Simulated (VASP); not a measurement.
```
CELL_PARAMETERS angstrom
     -2.57439     2.48139     2.53177
      2.57439    -2.48139     2.53177
      2.57439     2.48139    -2.53177
ATOMIC_POSITIONS crystal
  Ba 0.00000 0.00000 0.00000
```

The base run (VASP): PBE GGA, plane waves, VASP's PBE PAW potentials (set 64). Run with 400 eV cut-off, 9×9×9 Γ-centred mesh, first-order Methfessel-Paxton smearing of 0.10 eV, potentials Ba_sv.

One setting is varied, the k-mesh; ΔE counts from the base run. Monkhorst-Pack meshes with odd divisions contain Γ, so the 9×9×9 one is the same mesh as the base run's and doesn't test a shift; only the even ones are shifted off Γ. The base run took about 20 core-seconds. The timings are rough (shared machines, no repeats); factors under 2 mean little.

Pressures at a finite cut-off, here 400 eV, hold a Pulay part, which wasn't tested here.

```json
[
 {"setting": "KPOINTS 4×4×4 Monkhorst-Pack mesh", "cost over the base run": "about 1/4", "electronic steps": "11", "ΔE (meV/atom)": "-14.7", "pressure (GPa)": "-0.38"},
 {"setting": "KPOINTS 7×7×7 Monkhorst-Pack mesh", "cost over the base run": "within a factor of 2", "electronic steps": "11", "ΔE (meV/atom)": "4.7", "pressure (GPa)": "-0.05"},
 {"setting": "base run", "cost over the base run": "reference", "electronic steps": "11", "ΔE (meV/atom)": "0.0", "pressure (GPa)": "-0.13"},
 {"setting": "KPOINTS 8×8×8 Monkhorst-Pack mesh", "cost over the base run": "within a factor of 2", "electronic steps": "11", "ΔE (meV/atom)": "0.3", "pressure (GPa)": "-0.17"},
 {"setting": "KPOINTS 9×9×9 Monkhorst-Pack mesh", "cost over the base run": "within a factor of 2", "electronic steps": "11", "ΔE (meV/atom)": "0.0", "pressure (GPa)": "-0.13"}
]
```

Left out are runs that failed, have no time on record or changed the cell.

The compound is Ba in the bcc structure. The cell was not relaxed at this level, it is distorted from the ideal structure.
